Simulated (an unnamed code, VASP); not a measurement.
## Cross-check of TiO2 between VASP and the unnamed code

One calculation is typed for both programs; each brings its own data sets. How far apart do they land? The cell is generated by rule, not measured, and may not be a known phase. The cell is taken from a series of runs on this material, whose earlier steps may have relaxed, scaled, displaced or heated it; both programs get it as it stands.

Program: the unnamed code. Level of theory: plane waves, with VASP 6.6.1 beside it; r2SCAN. Results are calculated unless marked as measured.

The structure was built from a prototype and need not be the compound's stable phase.

### 1. Set-up

The structure is trigonal, space group P-3m1 (No. 164). The conventional cell has a = 2.974 Å, b = 2.974 Å, c = 4.760 Å, α = 90.00°, β = 90.00°, γ = 120.00°. Ti has 6 O at 1.96 Å nearest. O has 3 Ti at 1.96 Å nearest. Farther neighbours and most contacts between anions are not listed.

### 2. The unnamed code: zone-centre phonons, r2SCAN

The unnamed code runs on its default PAW (the set named soft_2) files.

Second derivatives magnify differences that forces hide, and they need a tight electronic threshold.

Contents of input.yaml:

```yaml
crystal:
  lattice:
    - [2.973820211, -2.9528e-06, 0.0]
    - [-1.4869075483, 2.5754053255, 0.0]
    - [0.0, 0.0, 4.7603657471]
  atoms:
    - { symbol: Ti, position: [0.0, 0.0, 0.0] }
    - { symbol: O, position: [0.3333333333, 0.6666666667, 0.2005696188] }
    - { symbol: O, position: [0.6666666667, 0.3333333333, 0.7994303812] }
kpoints:
  mp_grid: { grid: [9, 9, 4] }
hamiltonian:
  xc: r2scan
scf:
  occupations: { method: fixed }
output:
  eigenvalues: true
phonons:
  method: dfpt
  dielectric: true
  rigid_motions: translations
```

Launch:

```console
> dft run input.yaml --threads 4 --pin off --max-ram 7168MiB --backend cpu --events-out ev --progress --plain --runs-dir out
```

Numbers of over 12 decimals in the logs are rounded to 6 here.

What it wrote:

```text
Engine: dft, aarch64-unknown-linux-gnu
Pseudopotentials: kind: paw
Pseudopotential: Ti, paw, valence charge 12, recommended cutoff 500 eV (meta_gga), Ti.paw
Pseudopotential: O, paw, valence charge 6, recommended cutoff 500 eV (meta_gga), O.paw
Functional definition: r2SCAN
  parameter k0 = 0.174
  parameter k1 = 0.065
  parameter a1 = 4.9479
  exchange = r2scan_x(k0 = k0, k1 = k1, a1 = a1)
  correlation = r2scan_c
Crystal: 3 atoms, lattice volume = 36.459 Å³
Basis set: ecut = 500 eV, 941 PW (Γ), exchange–correlation on 144×144×216 points (216 copies of the dense FFT grid, shifted against one another)
Bands: 16, of which v1, the nominal top of the filled ones, is band 12 counted from 1 (11 counted from 0)
Symmetry: 12 space group operations
k-points: 95 of 324 (irreducible under 2 space group operations, time reversal used)
Non-local potential: Ti, projectors of the file, l = 0: 3, l = 1: 2, l = 2: 3, l = 3: 1
Non-local potential: O, projectors of the file, l = 0: 2, l = 1: 2, l = 2: 1
PAW form: soft (Blöchl's): semilocal exchange-correlation on the pseudo side does not see the compensation charge
PAW frozen core: Ti, regenerated for the run's functional (the file was generated under x = pbe(κ = 0.804, μ = 0.219515), c = pbe(β = 0.066725))
PAW frozen core: O, regenerated for the run's functional (the file was generated under x = pbe(κ = 0.804, μ = 0.219515), c = pbe(β = 0.066725))
PAW one-centre angular grid: Ti, 590 points (default); XC on 160 Gauss nodes
PAW one-centre angular grid: O, 302 points (default); XC on 160 Gauss nodes
Initial density: superposition of atomic densities (neutral atoms: chi_scale 0, normalization atom), corrected by the library's trained network
Initial wavefunctions: pseudopotential atomic-orbital guess
Functional: x = r2scan, c = r2scan; τ floored in thin density (d = 2e-4 eV/Å³)
SCF iter   1: F=—  HF=-3645.799802 eV  |F-HF|=—  |Δ(HF+E_count)|=         —  Δρ=2.66e-2  dr2=3.25e-1  dr2_τ=1.98e-1  ethr=1.77e-3  ⟨swp⟩=3.9  Hψ=6828  notcnv=0  defer=133
preconditioner: auto → none  [insulator: Δε(μ)=3.545 eV  Ē_g=11.233 eV  n_scr=8 (ndim 8)  ℏωp=24.6 eV  f_vac=0.174  ε∞_Penn≈5.8]
SCF iter   2: F=—  HF=-3645.926138 eV  |F-HF|=—  |Δ(HF+E_count)|=   1.26e-1  Δρ=4.04e-2  dr2=6.23e-1  dr2_τ=6.37e-2  ethr=1.36e-3  ⟨swp⟩=2.6  Hψ=3676  notcnv=0  defer=93
SCF iter   3: F=—  HF=-3645.821314 eV  |F-HF|=—  |Δ(HF+E_count)|=   1.05e-1  Δρ=9.93e-3  dr2=2.51e-2  dr2_τ=1.14e-3  ethr=1.36e-3  ⟨swp⟩=2.0  Hψ=2272  notcnv=0  defer=106
SCF iter   4: F=—  HF=-3645.818729 eV  |F-HF|=—  |Δ(HF+E_count)|=   2.58e-3  Δρ=4.22e-3  dr2=7.54e-3  dr2_τ=4.27e-4  ethr=1.05e-4  ⟨swp⟩=2.0  Hψ=1716  notcnv=0  defer=187
SCF iter   5: F=—  HF=-3645.817236 eV  |F-HF|=—  |Δ(HF+E_count)|=   1.49e-3  Δρ=2.42e-4  dr2=1.57e-5  dr2_τ=1.21e-6  ethr=3.14e-5  ⟨swp⟩=2.0  Hψ=2239  notcnv=0  defer=187
SCF iter   6: F=—  HF=-3645.817243 eV  |F-HF|=—  |Δ(HF+E_count)|=   6.62e-6  Δρ=1.13e-4  dr2=2.65e-6  dr2_τ=4.72e-7  ethr=6.56e-8  ⟨swp⟩=2.4  Hψ=2663  notcnv=0  defer=141
SCF iter   7: F=—  HF=-3645.817244 eV  |F-HF|=—  |Δ(HF+E_count)|=   7.75e-7  Δρ=1.90e-5  dr2=9.52e-8  dr2_τ=1.66e-8  ethr=1.11e-8  ⟨swp⟩=2.8  Hψ=2662  notcnv=0  defer=16
SCF iter   8: F=—  HF=-3645.817244 eV  |F-HF|=—  |Δ(HF+E_count)|=   2.61e-8  Δρ=1.36e-5  dr2=9.83e-8  dr2_τ=2.07e-9  ethr=3.97e-10  ⟨swp⟩=2.1  Hψ=2406  notcnv=0  defer=16
SCF iter   9: F=—  HF=-3645.817244 eV  |F-HF|=—  |Δ(HF+E_count)|=   1.30e-8  Δρ=1.80e-6  dr2=7.05e-10  dr2_τ=1.58e-10  ethr=3.97e-10  ⟨swp⟩=2.2  Hψ=1847  notcnv=0  defer=16
SCF iter  10: F=-3645.817244 eV  HF=-3645.817244 eV  |F-HF|=2.46e-11  |Δ(HF+E_count)|=  2.46e-11  Δρ=5.55e-7  dr2=4.93e-11  dr2_τ=1.29e-11  ethr=1.00e-12  ⟨swp⟩=9.7  Hψ=9133  notcnv=0
SCF 1 converged in 10 iterations: F = -3645.817244 eV  dr2 = 4.93e-11
  greatest PAW one-centre occupation: 1.000 electrons in one spin orbital (limit 2), on the Ti atom at site 0 (counted from 0), in its partial waves of l = 1
NSCF: frozen V_eff on 4 k-points
DFPT response loops at Γ: preconditioner auto → none (the input reference at scf.mixing.eps_inf says where Resta's filter doesn't serve); β = 0.50; Broyden in place of MSR1
── the response to a field inside a basis, on 10×10×4 k-points: an SCF that follows is theirs, and a resumed run solves both again ──
Bands: 13, of which v1, the nominal top of the filled ones, is band 12 counted from 1 (11 counted from 0)
k-points: 110 of 400 (irreducible under 4 space group operations)
Initial density: handed on by an earlier stage of this run
Initial wavefunctions: pseudopotential atomic-orbital guess (no wavefunctions were taken with the density)
Eigensolver: Dense (110 Hₖ)
SCF iter   1: F=—  HF=-3645.817233 eV  |F-HF|=—  |Δ(HF+E_count)|=         —  Δρ=1.63e-4  dr2=1.59e-6  dr2_τ=3.15e-6  ethr=1.00e-1
preconditioner: auto → none  [insulator: Δε(μ)=3.048 eV  Ē_g=9.601 eV  n_scr=8 (ndim 8)  ℏωp=24.6 eV  f_vac=0.173  ε∞_Penn≈7.6]
SCF iter   2: F=—  HF=-3645.817239 eV  |F-HF|=—  |Δ(HF+E_count)|=   5.76e-6  Δρ=8.26e-5  dr2=7.36e-7  dr2_τ=4.49e-7  ethr=6.62e-9
SCF iter   3: F=—  HF=-3645.817241 eV  |F-HF|=—  |Δ(HF+E_count)|=   2.10e-6  Δρ=7.02e-5  dr2=1.42e-6  dr2_τ=2.11e-7  ethr=3.07e-9
SCF iter   4: F=-3645.817241 eV  HF=-3645.817241 eV  |F-HF|=2.01e-8  |Δ(HF+E_count)|=   3.95e-7  Δρ=1.03e-5  dr2=1.03e-8  dr2_τ=7.50e-9  ethr=3.07e-9
SCF 1 converged in 4 iterations: F = -3645.817241 eV  dr2 = 1.03e-8
DFPT response loops at Γ: mixed as the last ones told, above
SCF converged after 10 iterations
Free energy (F): -3645.817244 eV
Harris-Foulkes:  -3645.817244 eV  (|F-HF|=2.46e-11)
Internal energy: -3645.817244 eV  (E = F + TS)
E sigma→0 (E₀):  -3645.817244 eV
Fermi energy:    5.812275 eV
--- Per-component energies (eV) ---
  E_band       = -280.070488
  E_kinetic    = 625.576003
  E_local      = -2141.277362  (includes V_loc(G=0)·N_el)
  E_nonlocal   = 96.194640
  E_hartree    = 856.126769
  E_xc         = -241.359891
  E_vxc        = -346.906266  (∫ρ·V_xc dr)
  E_paw        = -1373.663963  (= ΣΔE_a)
  E_vpaw       = -249.058296  (= ΣTr[D̂ρ^β])
  E_aug_tail   = 0.002170  (compensation charges beyond the density's cutoff)
  E_vtau       = 23.144961  (kinetic-family band-sum trace: ∫τ·v_τ [+ j·A + Jᵃ·Aᵃ] dr)
  E_ewald      = -1467.098270
  E_core_change = -0.317339  (= ΣΔE_core)
  E_smearing   = -0.000000  (= −TS)
  E_closure    = 0.000000  (closes the sum)
  Σ components = -3645.817244   (vs F -3645.817244, Δ=0.00e0)
--- Band table (eV; the first three rows and the last of 95) ---
  k-point 0: bands = [... 8 lower, 1.8241, 5.4626, 5.4626, 5.5513, 8.7963, 8.7963, 10.5571, 13.1001]
  k-point 1: bands = [... 8 lower, 1.8334, 5.0369, 5.4435, 5.4435, 8.7903, 8.7903, 10.5914, 13.1260]
  k-point 2: bands = [... 8 lower, 2.2531, 4.4351, 5.4245, 5.4245, 8.7842, 8.7842, 10.6163, 13.1519]
  k-point 94: bands = [... 8 lower, 3.0418, 3.7435, 4.0946, 5.3556, 9.4713, 9.8827, 9.9127, 12.3244]
--- Phonons (Γ-DFPT): 4 representative perturbations + reference, on 95 of 324 k-points (Σ response iterations 27) ---
  k mesh reduced under 2 symmetry operations, with k and −k counted as one. Each operation leaves every solved perturbation unchanged. A smaller set is not considered because the functional reads the kinetic-energy density
  ASR residual: 1.367e-3 → 0.000e0 eV/Å²; symmetrization residual: 3.722e-4 eV/Å²
  ASR residual per site (eV/Å²): 1.37e-3 2.03e-4 2.03e-4
  Γ frequencies (cm⁻¹): 0.00 0.00 0.00 159.91 159.91 505.79 505.79 566.82 605.21
  ε∞ (high-frequency dielectric tensor):
        6.303455     0.000000    -0.000000
        0.000000     6.303455    -0.000000
       -0.000000    -0.000000     2.612335
  ε⁰ (static dielectric tensor: ions relaxed, cell fixed):
      138.880390     0.000000    -0.000000
        0.000000   138.880390     0.000000
       -0.000000     0.000000     3.430049
  ε⁰ − ε∞ (ionic part):
      132.576936     0.000000    -0.000000
        0.000000   132.576936     0.000000
       -0.000000     0.000000     0.817713
  softest optical mode at Γ: 159.91 cm⁻¹; the repairs (sum rule, projections) moved no ω² at Γ by more than (8.04 cm⁻¹)²
  Born effective charges Z* (e; rows j = field, columns β = displacement):
    site 0:
         6.94068    0.00000   -0.00000
        -0.00000    6.94068   -0.00000
        -0.00000   -0.00000    1.93214
    site 1:
        -3.47034   -0.00000    0.00000
         0.00000   -3.47034    0.00000
         0.00000    0.00000   -0.96607
    site 2:
        -3.47034   -0.00000    0.00000
         0.00000   -3.47034    0.00000
         0.00000    0.00000   -0.96607
  Z* charge neutrality: 1.894e-3 e pre-enforcement
  solved inside a basis spanned on kpoints, on 10×10×4 k-points, its susceptibility summed on 14×14×8: ε∞ is read to err by 1.9e-2, Z* by 2.3e-2 e (field_mesh: kpoints solves on kpoints); Z* is corrected for what the basis lacks
  optical modes at Γ without the LO–TO term, one row a degenerate level:
      ω (cm⁻¹)  modes    IR ((D/Å)²/amu)
        159.91      2           115.9028
        505.79      2             0.0000
        566.82      1             4.4909
        605.21      1             0.0000
  optical modes at Γ + LO–TO along q̂ = [1.0000, 0.0000, 0.0000]:
      ω (cm⁻¹)  modes    IR ((D/Å)²/amu)
        159.91      1            57.9514
        505.79      2             0.0000
[...]
optical modes at Γ + LO–TO along q̂ = [0.0000, 1.0000, 0.0000]:
      ω (cm⁻¹)  modes    IR ((D/Å)²/amu)
[...]
505.79      2             0.0000
        566.82      1             4.4909
        605.21      1             0.0000
        750.60      1            57.9514
  optical modes at Γ + LO–TO along q̂ = [0.0000, 0.0000, 1.0000]:
      ω (cm⁻¹)  modes    IR ((D/Å)²/amu)
        159.91      2           115.9028
        505.79      2             0.0000
        605.21      1             0.0000
        649.51      1             4.4909
```

Elapsed: 57 s, on 4 threads of Arm Neoverse V2, shared host; peak memory 1.4 GiB.

The column dr2 measures how far the density is from self-consistency, as an energy; F and HF (Harris–Foulkes) agree once it is small.

(Part 1 of 2 ends here.)

[Lines on the potential files, build, host, timing and source positions are cut from VASP's logs without a mark.]

[Logs are printed without paths, hosts, clocks, repeated set-up lines and the standing remarks that a program may print on its own settings, such as how far it seeks lower states.]

[Hosts, paths, dates, database ids (printed as entryN), source tags and the programs' standing remarks are cut or masked in the printed files.]

[VASP runs that did not converge can be left out without a line of their own.]
